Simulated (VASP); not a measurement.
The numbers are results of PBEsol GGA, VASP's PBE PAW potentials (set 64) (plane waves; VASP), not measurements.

VASP input:

File KPOINTS:
```
Automatic mesh
0
Gamma
7 5 1
0 0 0
```

INCAR:
```
# general
SYSTEM  = AlNi3
PREC    = Accurate
ENCUT   = 300
LREAL   = .False.
LASPH   = .True.

# electronic loop
EDIFF   = 1E-6
NELM    = 100
ALGO    = Normal
LMAXMIX = 4

# smearing
ISMEAR  = 0
SIGMA   = 0.136

# functional
GGA     = PS

# spin
ISPIN   = 2

# ions
ISIF    = 2

# output
LWAVE   = .False.
LCHARG  = .False.
LORBIT  = 11

# other
LDIPOL  = .True.
IDIPOL  = 3
DIPOL   = 0.5 0.5 0.5
```

File POSCAR:
```
AlNi3
1
    3.4878200000     0.0000000000     0.0000000000
    0.0000000000     4.9325220000     0.0000000000
    0.0000000000     0.0000000000    24.2279110000
Al Ni
3 9
Direct
  0.0000000000   0.6250000000   0.4228800000
  0.0000000000   0.1250000000   0.5257040000
  0.0000000000   0.6250000000   0.6285280000
  0.5000000000   0.3750000000   0.3714720000
  0.0000000000   0.1250000000   0.4228800000
  0.5000000000   0.8750000000   0.3714720000
  0.5000000000   0.8750000000   0.4742920000
  0.0000000000   0.6250000000   0.5257040000
  0.5000000000   0.3750000000   0.4742920000
  0.5000000000   0.3750000000   0.5771160000
  0.0000000000   0.1250000000   0.6285280000
  0.5000000000   0.8750000000   0.5771160000
```

POTCAR, in this order: Al Ni (PBE.64 set). Program: vasp_std. The INCAR's line for the spin-polarised start is left out here.

Output

### OSZICAR
```
       N       E                     dE             d eps       ncg     rms          rms(c)
DAV:   1     0.543803648053E+03    0.54380E+03   -0.31320E+04  3312   0.939E+02
DAV:   2    -0.380444159862E+02   -0.58185E+03   -0.55486E+03  3364   0.276E+02
DAV:   3    -0.776848596178E+02   -0.39640E+02   -0.38271E+02  3612   0.100E+02
DAV:   4    -0.784980371538E+02   -0.81318E+00   -0.80988E+00  3888   0.148E+01
DAV:   5    -0.785216361671E+02   -0.23599E-01   -0.23595E-01  4420   0.187E+00    0.404E+01
DAV:   6    -0.109174235426E+03   -0.30653E+02   -0.29398E+02  3864   0.243E+02    0.692E+01
DAV:   7    -0.852748718593E+02    0.23899E+02   -0.18265E+02  4096   0.153E+02    0.541E+01
DAV:   8    -0.694945064300E+02    0.15780E+02   -0.99698E+01  3772   0.117E+02    0.416E+01
DAV:   9    -0.674188232308E+02    0.20757E+01   -0.97951E+01  3860   0.978E+01    0.349E+01
DAV:  10    -0.622287323683E+02    0.51901E+01   -0.67371E+01  4076   0.893E+01    0.254E+01
DAV:  11    -0.550316332110E+02    0.71971E+01   -0.18577E+01  4132   0.693E+01    0.162E+01
DAV:  12    -0.540618704930E+02    0.96976E+00   -0.86267E+00  3860   0.471E+01    0.148E+01
DAV:  13    -0.524825232082E+02    0.15793E+01   -0.54024E+00  3516   0.342E+01    0.112E+01
DAV:  14    -0.520480467481E+02    0.43448E+00   -0.32237E+00  3776   0.328E+01    0.153E+01
DAV:  15    -0.499605088674E+02    0.20875E+01   -0.57780E+00  3688   0.273E+01    0.115E+01
DAV:  16    -0.501102282016E+02   -0.14972E+00   -0.73708E+00  4008   0.338E+01    0.133E+01
DAV:  17    -0.495098076465E+02    0.60042E+00   -0.18916E+00  3608   0.206E+01    0.756E+00
DAV:  18    -0.514377197156E+02   -0.19279E+01   -0.15059E+00  4352   0.151E+01    0.737E+00
DAV:  19    -0.536413264147E+02   -0.22036E+01   -0.15226E+00  3904   0.173E+01    0.632E+00
DAV:  20    -0.547139001923E+02   -0.10726E+01   -0.12110E+00  3576   0.125E+01    0.307E+00
DAV:  21    -0.599292093260E+02   -0.52153E+01   -0.38739E+00  3588   0.108E+01    0.438E+00
DAV:  22    -0.613636063917E+02   -0.14344E+01   -0.13080E+00  3612   0.616E+00    0.268E+00
DAV:  23    -0.632890555081E+02   -0.19254E+01   -0.12104E+00  3988   0.528E+00    0.147E+00
DAV:  24    -0.650103317948E+02   -0.17213E+01   -0.12413E+00  3444   0.601E+00    0.252E+00
DAV:  25    -0.657501695383E+02   -0.73984E+00   -0.73212E-01  3708   0.524E+00    0.128E+00
DAV:  26    -0.662698861875E+02   -0.51972E+00   -0.32124E-01  3832   0.242E+00    0.128E+00
DAV:  27    -0.664975498074E+02   -0.22766E+00   -0.13061E-01  3484   0.157E+00    0.798E-01
DAV:  28    -0.667070100992E+02   -0.20946E+00   -0.43274E-02  3700   0.101E+00    0.430E-01
DAV:  29    -0.668392526282E+02   -0.13224E+00   -0.47206E-02  3412   0.978E-01    0.445E-01
DAV:  30    -0.669023369552E+02   -0.63084E-01   -0.89276E-03  3436   0.783E-01    0.365E-01
DAV:  31    -0.669756119637E+02   -0.73275E-01   -0.10428E-02  3388   0.465E-01    0.440E-01
DAV:  32    -0.670424683723E+02   -0.66856E-01   -0.64820E-03  3528   0.561E-01    0.172E-01
DAV:  33    -0.670765744749E+02   -0.34106E-01   -0.18355E-03  3844   0.286E-01    0.149E-01
DAV:  34    -0.671397343972E+02   -0.63160E-01   -0.22577E-03  3532   0.374E-01    0.121E-01
DAV:  35    -0.671778812286E+02   -0.38147E-01   -0.12013E-03  3484   0.202E-01    0.487E-02
DAV:  36    -0.672031857501E+02   -0.25305E-01   -0.45987E-04  3480   0.842E-02    0.374E-02
DAV:  37    -0.672134209210E+02   -0.10235E-01   -0.18896E-04  3508   0.536E-02    0.253E-02
DAV:  38    -0.672161624946E+02   -0.27416E-02   -0.63312E-05  3608   0.475E-02    0.167E-02
DAV:  39    -0.672173048841E+02   -0.11424E-02   -0.44731E-05  3524   0.498E-02    0.314E-02
DAV:  40    -0.672178363430E+02   -0.53146E-03   -0.30821E-05  3496   0.583E-02    0.993E-03
DAV:  41    -0.672180370583E+02   -0.20072E-03   -0.78798E-06  3188   0.163E-02    0.877E-03
DAV:  42    -0.672182511245E+02   -0.21407E-03   -0.60708E-06  3012   0.124E-02    0.114E-02
DAV:  43    -0.672183729540E+02   -0.12183E-03   -0.27821E-06  2736   0.131E-02    0.521E-03
DAV:  44    -0.672184086074E+02   -0.35653E-04   -0.93201E-07  2448   0.601E-03    0.511E-03
DAV:  45    -0.672184572624E+02   -0.48655E-04   -0.54269E-07  2376   0.504E-03    0.406E-03
DAV:  46    -0.672184954194E+02   -0.38157E-04   -0.59362E-07  2436   0.586E-03    0.233E-03
DAV:  47    -0.672185261482E+02   -0.30729E-04   -0.49927E-07  2324   0.730E-03    0.321E-03
DAV:  48    -0.672185427207E+02   -0.16573E-04   -0.28310E-07  2272   0.393E-03    0.136E-03
DAV:  49    -0.672185489325E+02   -0.62117E-05   -0.14198E-07  2228   0.188E-03    0.682E-04
DAV:  50    -0.672185523822E+02   -0.34498E-05   -0.63415E-08  2208   0.105E-03    0.360E-04
DAV:  51    -0.672185548757E+02   -0.24934E-05   -0.48976E-08  2256   0.124E-03    0.797E-04
DAV:  52    -0.672185570906E+02   -0.22150E-05   -0.39723E-08  2252   0.922E-04    0.758E-04
DAV:  53    -0.672185585656E+02   -0.14750E-05   -0.25598E-08  2196   0.439E-04    0.643E-04
DAV:  54    -0.672185594482E+02   -0.88262E-06   -0.14529E-08  2172   0.310E-04
   1 F= -.67218559E+02 E0= -.67158361E+02  d E =-.120396E+00  mag=     2.1029
```

**OUTCAR**
```
------------------------ aborting loop because EDIFF is reached ----------------------------------------
  FORCE on cell =-STRESS in cart. coord.  units (eV):
  Direction    XX          YY          ZZ          XY          YZ          ZX
  --------------------------------------------------------------------------------------
  Total       -4.3331157     -2.4791940     -2.9141663      0.0000000      0.0000000      0.0000000
  in kB      -16.6560419     -9.5297616    -11.2017493      0.0000000      0.0000000      0.0000000
  external PRESSURE =     -12.4625176 kB  Pullay stress =       0.0000000 kB
  volume of cell :      416.81
      direct lattice vectors                 reciprocal lattice vectors
     3.487820000  0.000000000  0.000000000     0.286712044  0.000000000  0.000000000
     0.000000000  4.932522000  0.000000000     0.000000000  0.202736045  0.000000000
     0.000000000  0.000000000 24.227911000     0.000000000  0.000000000  0.041274710
 POSITION                                       TOTAL-FORCE (eV/Angst)
 -----------------------------------------------------------------------------------
      0.00000      3.08283     10.24550         0.000000      0.000000     -0.457128
      0.00000      0.61657     12.73671         0.000000      0.000000      0.105041
      0.00000      3.08283     15.22792         0.000000      0.000000     -0.311432
      1.74391      1.84970      8.99999         0.000000     -0.010708      0.634681
      0.00000      0.61657     10.24550         0.000000      0.000000     -0.604798
      1.74391      4.31596      8.99999         0.000000      0.010708      0.634681
      1.74391      4.31596     11.49110         0.000000     -0.077751     -0.145517
      0.00000      3.08283     12.73671         0.000000      0.000000     -0.092595
      1.74391      1.84970     11.49110         0.000000      0.077751     -0.145517
      1.74391      1.84970     13.98232         0.000000      0.070161      0.464358
      0.00000      0.61657     15.22792         0.000000      0.000000     -0.546132
      1.74391      4.31596     13.98232         0.000000     -0.070161      0.464358
 -----------------------------------------------------------------------------------
    total drift:                               -0.000000      0.000000     -0.000344
  FREE ENERGIE OF THE ION-ELECTRON SYSTEM (eV)
  ---------------------------------------------------
  free  energy   TOTEN  =       -67.2185594482 eV

  energy  without entropy=      -67.0981629965  energy(sigma->0) =      -67.15836122

 total charge

# of ion       s       p       d       tot
------------------------------------------
    1        0.413   0.413   0.000   0.827
    2        0.409   0.420   0.000   0.829
    3        0.455   0.339   0.000   0.794
    4        0.472   0.314   8.392   9.179
    5        0.508   0.520   8.367   9.395
    6        0.472   0.314   8.392   9.179
    7        0.517   0.564   8.396   9.476
    8        0.519   0.568   8.396   9.482
    9        0.517   0.564   8.396   9.476
   10        0.515   0.538   8.385   9.439
   11        0.475   0.346   8.398   9.219
   12        0.515   0.538   8.385   9.439
--------------------------------------------------
tot          5.787   5.439  75.507  86.733

 magnetization (x)

# of ion       s       p       d       tot
------------------------------------------
    1       -0.001  -0.009   0.000  -0.009
    2       -0.000  -0.006   0.000  -0.006
    3       -0.002  -0.007   0.000  -0.009
    4        0.001  -0.000   0.346   0.346
    5       -0.003  -0.009   0.294   0.282
    6        0.001  -0.000   0.346   0.346
    7       -0.002  -0.010   0.251   0.239
    8       -0.003  -0.009   0.206   0.194
    9       -0.002  -0.010   0.251   0.239
   10        0.000  -0.006   0.167   0.161
   11       -0.001   0.003   0.197   0.199
   12        0.000  -0.006   0.167   0.161
--------------------------------------------------
tot         -0.012  -0.069   2.224   2.144
```
(Selected blocks of OUTCAR.)

At this cut-off the stress carries a Pulay error, which pulls relaxed volumes low. The cell holds a wide vacuum, so values per volume refer to the whole cell. The run has a spin-polarised start.

The cell is an unrelaxed slab with vacuum, cut from the well-known ordered cubic phase of AlNi3 and slightly strained: its layers lie a little farther apart than the in-plane lattice would give in a cubic crystal. Its two faces differ: one holds only Ni, the other both Al and Ni.
